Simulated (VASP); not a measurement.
Input:

```
Ag2O
1.0
    4.62827     0.00000     0.00000
    0.00000     4.62827     0.00000
    0.00000     0.00000     4.62827
Ag O
4 2
Direct
  0.75000   0.25000   0.75000
  0.25000   0.75000   0.75000
  0.75000   0.75000   0.25000
  0.25000   0.25000   0.25000
  0.00000   0.00000   0.00000
  0.50000   0.50000   0.50000
```

Computed with MS2 meta-GGA, VASP's PBE PAW potentials (set 64) (plane waves; VASP). Run with 520 eV cut-off, 5×5×5 Γ-centred mesh, Gaussian smearing of 0.050 eV, potentials Ag O.

Task: Give the stress tensor in GPa (positive for a compressed cell).

Result: 
```
6.20  0.00  0.00
0.00  6.20  0.00
0.00  0.00  6.20
```
The pressure is its mean diagonal, 6.20 GPa.

The compound is Ag2O in the cuprite structure. This cell is one point of a volume scan, at 0.94 of the reference volume.
